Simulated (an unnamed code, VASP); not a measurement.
# GaN in two plane-wave programs, part 3 of 3

One calculation is typed for both programs; each brings its own data sets. How far apart do they land? The cell is taken from a series of runs on this material, whose earlier steps may have relaxed, scaled, displaced or heated it; both programs get it as it stands.

VASP 6.6.1 and the unnamed code.

So far: Set-up; the unnamed code: zone-centre phonons, LDA; VASP: zone-centre phonons, LDA.

## (3) VASP: zone-centre phonons, LDA (continued)

Level of this step: LDA; plane waves and PAW (N, Ga_d) (VASP).

Numbers of over 12 decimals in the logs are rounded to 6 here.

OUTCAR, selected parts (step 3):

```text
ion  position               nearest neighbor table
   1  0.000  0.333  0.377-   8 1.93   7 1.93   7 1.93   5 1.93
   2  0.500  0.833  0.377-   7 1.93   8 1.93   8 1.93   6 1.93
   3  0.500  0.167  0.877-   6 1.93   5 1.93   5 1.93   7 1.93
   4  0.000  0.667  0.877-   5 1.93   6 1.93   6 1.93   8 1.93
   5  0.000  0.333  0.001-   4 1.93   3 1.93   3 1.93   1 1.93
   6  0.500  0.833  0.001-   3 1.93   4 1.93   4 1.93   2 1.93
   7  0.500  0.167  0.501-   2 1.93   1 1.93   1 1.93   3 1.93
   8  0.000  0.667  0.501-   1 1.93   2 1.93   2 1.93   4 1.93

  LATTYP: Found a simple orthorhombic cell.
 ALAT       =     3.1516610174
 B/A-ratio  =     1.6303346489
 C/A-ratio  =     1.7320242209

 Subroutine GETGRP returns: Found  4 space group operations
 (whereof  1 operations were pure point group operations)

The static configuration has the point symmetry C_1 .
 The point group associated with its full space group is C_2v.

 Found     45 irreducible k-points:

   k-points           NKPTS =     45   k-points in BZ     NKDIM =     45   number of bands    NBANDS=     44

   dimension x,y,z NGX =    28 NGY =   48 NGZ =   42
   dimension x,y,z NGXF=    56 NGYF=   96 NGZF=   84

   ENCUT  =  600.0 eV  44.10 Ry    6.64 a.u.   6.29 10.90 10.26*2*pi/ulx,y,z

   NELECT =      72.0000    total number of electrons

 k-points in reciprocal lattice and weights: Automatic mesh
   0.00000000  0.00000000  0.00000000       0.005
   0.12500000  0.00000000  0.00000000       0.010
   0.25000000  0.00000000  0.00000000       0.010
   0.37500000  0.00000000  0.00000000       0.010
   0.50000000  0.00000000  0.00000000       0.005
   0.00000000  0.20000000  0.00000000       0.010
   0.12500000  0.20000000  0.00000000       0.020
   0.25000000  0.20000000  0.00000000       0.020
   0.37500000  0.20000000  0.00000000       0.020
[...]
0.37500000  0.40000000  0.40000000       0.040
   0.50000000  0.40000000  0.40000000       0.020

 average (electrostatic) potential at core
       1 -61.6183       2 -61.6183       3 -61.6183       4 -61.6183       5 -64.3666
       6 -64.3666       7 -64.3666       8 -64.3666

   1 f  =   21.073906 THz   132.411257 2PiTHz  702.949843 cm-1    87.154633 meV
             X         Y         Z           dx          dy          dz
      0.000019  1.819573  1.938150    -0.000000    0.483609    0.104770
      1.575850  4.548950  1.938150     0.000000   -0.483609   -0.104770
      1.575850  0.909803  4.507281     0.000000    0.483609   -0.104770
      0.000019  3.639180  4.507281     0.000000   -0.483609    0.104770
      0.000019  1.819584  0.004113    -0.000000    0.003733   -0.071638
      1.575850  4.548961  0.004113     0.000000   -0.003733    0.071638
      1.575850  0.909793  2.573244     0.000000    0.003733    0.071638
      0.000019  3.639169  2.573244    -0.000000   -0.003733   -0.071638

   2 f  =   21.035077 THz   132.167285 2PiTHz  701.654634 cm-1    86.994048 meV
             X         Y         Z           dx          dy          dz
      0.000019  1.819573  1.938150    -0.000000   -0.000004    0.499263
      1.575850  4.548950  1.938150    -0.000000   -0.000004    0.499263
      1.575850  0.909803  4.507281     0.000000   -0.000004   -0.499263
      0.000019  3.639180  4.507281     0.000000   -0.000004   -0.499263
      0.000019  1.819584  0.004113    -0.000000    0.000002   -0.027143
      1.575850  4.548961  0.004113     0.000000    0.000002   -0.027143
      1.575850  0.909793  2.573244     0.000000    0.000002    0.027143
      0.000019  3.639169  2.573244     0.000000    0.000002    0.027143

   3 f  =   20.479205 THz   128.674639 2PiTHz  683.112743 cm-1    84.695148 meV
             X         Y         Z           dx          dy          dz
      0.000019  1.819573  1.938150    -0.000000    0.487490   -0.061475
      1.575850  4.548950  1.938150    -0.000000   -0.487490    0.061475
      1.575850  0.909803  4.507281    -0.000000   -0.487490   -0.061475
      0.000019  3.639180  4.507281     0.000000    0.487490    0.061475
      0.000019  1.819584  0.004113     0.000000   -0.062382    0.068433
      1.575850  4.548961  0.004113     0.000000    0.062382   -0.068433
      1.575850  0.909793  2.573244     0.000000    0.062382    0.068433
      0.000019  3.639169  2.573244     0.000000   -0.062382   -0.068433

   4 f  =   19.480946 THz   122.402396 2PiTHz  649.814423 cm-1    80.566684 meV
             X         Y         Z           dx          dy          dz
      0.000019  1.819573  1.938150    -0.000000   -0.112075    0.480393
      1.575850  4.548950  1.938150     0.000000    0.112075   -0.480393
      1.575850  0.909803  4.507281     0.000000   -0.112075   -0.480393
      0.000019  3.639180  4.507281    -0.000000    0.112075    0.480393
      0.000019  1.819584  0.004113    -0.000000    0.063970   -0.050688
      1.575850  4.548961  0.004113    -0.000000   -0.063970    0.050688
      1.575850  0.909793  2.573244     0.000000    0.063970    0.050688
      0.000019  3.639169  2.573244    -0.000000   -0.063970   -0.050688

   5 f  =   18.540215 THz   116.491604 2PiTHz  618.434991 cm-1    76.676132 meV
             X         Y         Z           dx          dy          dz
      0.000019  1.819573  1.938150    -0.481378   -0.000000   -0.000000
      1.575850  4.548950  1.938150     0.481378   -0.000000    0.000000
      1.575850  0.909803  4.507281     0.481378    0.000000   -0.000000
      0.000019  3.639180  4.507281    -0.481378    0.000000   -0.000000
      0.000019  1.819584  0.004113    -0.135187   -0.000000    0.000000
      1.575850  4.548961  0.004113     0.135187    0.000000   -0.000000
      1.575850  0.909793  2.573244     0.135187    0.000000   -0.000000
      0.000019  3.639169  2.573244    -0.135187    0.000000   -0.000000

   6 f  =   17.907621 THz   112.516900 2PiTHz  597.333934 cm-1    74.059936 meV
             X         Y         Z           dx          dy          dz
      0.000019  1.819573  1.938150    -0.000000    0.065731    0.475956
      1.575850  4.548950  1.938150    -0.000000   -0.065731   -0.475956
      1.575850  0.909803  4.507281     0.000000   -0.065731    0.475956
      0.000019  3.639180  4.507281    -0.000000    0.065731   -0.475956
      0.000019  1.819584  0.004113    -0.000000   -0.079557   -0.113206
      1.575850  4.548961  0.004113     0.000000    0.079557    0.113206
      1.575850  0.909793  2.573244     0.000000    0.079557   -0.113206
      0.000019  3.639169  2.573244     0.000000   -0.079557    0.113206

   7 f  =   17.538164 THz   110.195533 2PiTHz  585.010173 cm-1    72.531985 meV
             X         Y         Z           dx          dy          dz
      0.000019  1.819573  1.938150     0.468491   -0.000000   -0.000000
      1.575850  4.548950  1.938150    -0.468491   -0.000000    0.000000
      1.575850  0.909803  4.507281     0.468491    0.000000   -0.000000
      0.000019  3.639180  4.507281    -0.468491    0.000000    0.000000
      0.000019  1.819584  0.004113    -0.174690   -0.000000    0.000000
      1.575850  4.548961  0.004113     0.174690   -0.000000   -0.000000
      1.575850  0.909793  2.573244    -0.174690    0.000000    0.000000
      0.000019  3.639169  2.573244     0.174690    0.000000   -0.000000

   8 f  =   17.222110 THz   108.209709 2PiTHz  574.467759 cm-1    71.224893 meV
             X         Y         Z           dx          dy          dz
      0.000019  1.819573  1.938150    -0.468765    0.000000   -0.000000
      1.575850  4.548950  1.938150    -0.468765    0.000000    0.000000
      1.575850  0.909803  4.507281     0.468765   -0.000000   -0.000000
      0.000019  3.639180  4.507281     0.468765   -0.000000    0.000000
      0.000019  1.819584  0.004113    -0.173953    0.000000    0.000000
      1.575850  4.548961  0.004113    -0.173953    0.000000   -0.000000
      1.575850  0.909793  2.573244     0.173953   -0.000000   -0.000000
      0.000019  3.639169  2.573244     0.173953   -0.000000   -0.000000

   9 f  =   17.218839 THz   108.189154 2PiTHz  574.358631 cm-1    71.211362 meV
             X         Y         Z           dx          dy          dz
      0.000019  1.819573  1.938150    -0.000000   -0.468759   -0.000037
      1.575850  4.548950  1.938150    -0.000000   -0.468759   -0.000037
      1.575850  0.909803  4.507281     0.000000    0.468759   -0.000037
      0.000019  3.639180  4.507281     0.000000    0.468759   -0.000037
      0.000019  1.819584  0.004113    -0.000000   -0.173968    0.000018
      1.575850  4.548961  0.004113    -0.000000   -0.173968    0.000018
      1.575850  0.909793  2.573244     0.000000    0.173968    0.000018
      0.000019  3.639169  2.573244     0.000000    0.173968    0.000018

  10 f  =   16.936618 THz   106.415910 2PiTHz  564.944770 cm-1    70.044193 meV
             X         Y         Z           dx          dy          dz
      0.000019  1.819573  1.938150    -0.000000   -0.456313   -0.000003
      1.575850  4.548950  1.938150    -0.000000   -0.456313   -0.000003
      1.575850  0.909803  4.507281    -0.000000   -0.456313    0.000003
      0.000019  3.639180  4.507281    -0.000000   -0.456313    0.000003
      0.000019  1.819584  0.004113     0.000000    0.204399    0.000024
      1.575850  4.548961  0.004113     0.000000    0.204399    0.000024
      1.575850  0.909793  2.573244     0.000000    0.204399   -0.000024
      0.000019  3.639169  2.573244     0.000000    0.204399   -0.000024

  11 f  =   16.935927 THz   106.411568 2PiTHz  564.921719 cm-1    70.041335 meV
             X         Y         Z           dx          dy          dz
      0.000019  1.819573  1.938150     0.456277   -0.000000   -0.000000
      1.575850  4.548950  1.938150     0.456277   -0.000000   -0.000000
      1.575850  0.909803  4.507281     0.456277   -0.000000   -0.000000
      0.000019  3.639180  4.507281     0.456277   -0.000000   -0.000000
    [... 145 further lines ...]
      1.575850  0.909793  2.573244     0.000000    0.000081   -0.456390
      0.000019  3.639169  2.573244     0.000000    0.000081   -0.456390

 MACROSCOPIC STATIC DIELECTRIC TENSOR IONIC CONTRIBUTION
 ------------------------------------------------------
           3.989444     0.000000    -0.000000
           0.000000     3.983792    -0.000000
          -0.000000    -0.000000     4.787310
 ------------------------------------------------------

 ELASTIC MODULI CONTR FROM IONIC RELAXATION (kBar)
 Direction    XX          YY          ZZ          XY          YZ          ZX
 --------------------------------------------------------------------------------
 XX        -708.2033    315.8005    369.8310     -0.0000     -0.0000      0.0000
 YY         315.8005   -707.0889    368.5423      0.0000     -0.0000     -0.0000
 ZZ         369.8310    368.5423   -695.6764      0.0000     -0.0000     -0.0000
 XY          -0.0000      0.0000      0.0000   -510.8582     -0.0000      0.0000
 YZ          -0.0000      0.0000     -0.0000     -0.0000   -188.9514     -0.0000
 ZX           0.0000     -0.0000     -0.0000     -0.0000     -0.0000   -184.9321
 --------------------------------------------------------------------------------

 PIEZOELECTRIC TENSOR IONIC CONTR  for field in x, y, z        (C/m^2)
          XX          YY          ZZ          XY          YZ          ZX
  --------------------------------------------------------------------------------
  x     0.00000    -0.00000    -0.00000     0.00000    -0.00000    -0.80823
  y    -0.00000     0.00000    -0.00000    -0.00000    -0.81639    -0.00000
  z    -0.91235    -0.91025     1.71720    -0.00000     0.00000     0.00000
```

The dielectric response converges more slowly with the mesh than energies do, so tensor and charges may still move on a finer one.

## (4) Differences

Known differences besides the potentials themselves: fixed occupations in the unnamed code, narrow Gaussian smearing in VASP; VASP's response is taken on the typed mesh, the unnamed code refines its own for the field response alone; the cutoff is 420 eV in the unnamed code and 600 eV in VASP; VASP's log shows a relativistic correction to its local exchange, the unnamed code's none; VASP's log repeats an internal error in its field response. Total energies have different zeros and are not compared.

Compared:

```tsv
quantity	unnamed code	VASP	difference
ε∞ xx	5.62	5.62	-0.10 %
ε∞ yy	5.62	5.60	+0.37 %
ε∞ zz	5.79	5.79	+0.13 %
Born charge of N1 (mean of the diagonal) (e)	-2.63	-2.63	0.00
Born charge of Ga5 (mean of the diagonal) (e)	2.63	2.63	0.00
optical mode 1 (cm⁻¹)	136.8	136.3	+0.34 %
optical mode 2 (cm⁻¹)	139.9	139.1	+0.54 %
optical mode 3 (cm⁻¹)	139.9	139.5	+0.28 %
optical mode 4 (cm⁻¹)	184.3	183.9	+0.22 %
optical mode 5 (cm⁻¹)	194.8	194.8	+0.00 %
optical mode 6 (cm⁻¹)	237.3	237.6	-0.12 %
optical mode 7 (cm⁻¹)	306.7	308.9	-0.70 %
optical mode 8 (cm⁻¹)	317.9	322.5	-1.43 %
optical mode 9 (cm⁻¹)	335.9	338.2	-0.66 %
optical mode 10 (cm⁻¹)	538.4	542.7	-0.81 %
optical mode 11 to 12 (cm⁻¹)	560.4	564.9	-0.81 %
optical mode 13 to 14 (cm⁻¹)	569.5	574.4	-0.85 %
optical mode 15 (cm⁻¹)	580.2	585.0	-0.83 %
optical mode 16 (cm⁻¹)	592.9	597.3	-0.74 %
optical mode 17 (cm⁻¹)	612.6	618.4	-0.95 %
optical mode 18 (cm⁻¹)	645.8	649.8	-0.62 %
optical mode 19 (cm⁻¹)	679.1	683.1	-0.58 %
optical mode 20 (cm⁻¹)	698.1	701.7	-0.51 %
optical mode 21 (cm⁻¹)	698.6	702.9	-0.62 %
```

Modes are paired by rising frequency, not by their patterns, so a pair may set unlike modes beside each other; they are those without the splitting of longitudinal modes.

## (5) What came out

| Property | Result |
| --- | --- |
| r.m.s. difference of the optical zone-centre modes, each program's sorted by frequency (zone-centre phonons, LDA) | 3.7 cm⁻¹ |
| difference in optical mode 8 (zone-centre phonons, LDA) | -1.4 % |

**Reading.** The r.m.s. difference of the optical zone-centre modes, each program's sorted by frequency is 3.7 cm⁻¹ (zone-centre phonons, LDA). Among the rows given in per cent, the largest difference of the zone-centre phonons, LDA pair is in optical mode 8, -1.4 %. How closely two codes agree says nothing of how well the functional describes the real material.

Run times and hardware (LDA, GaN, 8 atoms, k-mesh 8×5×5), on shared hosts:

| program | run | cutoff | hardware | wall time |
| --- | --- | --- | --- | --- |
| VASP | DFPT phonons and dielectric response | 600 eV | 2 MPI ranks of Intel Xeon Platinum 8375C at 2.90GHz (Ice Lake) | not given |
| unnamed code | DFPT phonons | 420 eV | 4 threads of Arm Neoverse V1 | 3.1 min |

[Lines on the potential files, build, host, timing and source positions are cut from VASP's logs without a mark.]

[Logs are printed without paths, hosts, clocks, repeated set-up lines and the standing remarks that a program may print on its own settings, such as how far it seeks lower states.]

[Hosts, paths, dates, database ids (printed as entryN), source tags and the programs' standing remarks are cut or masked in the printed files.]

[VASP runs that did not converge can be left out without a line of their own.]
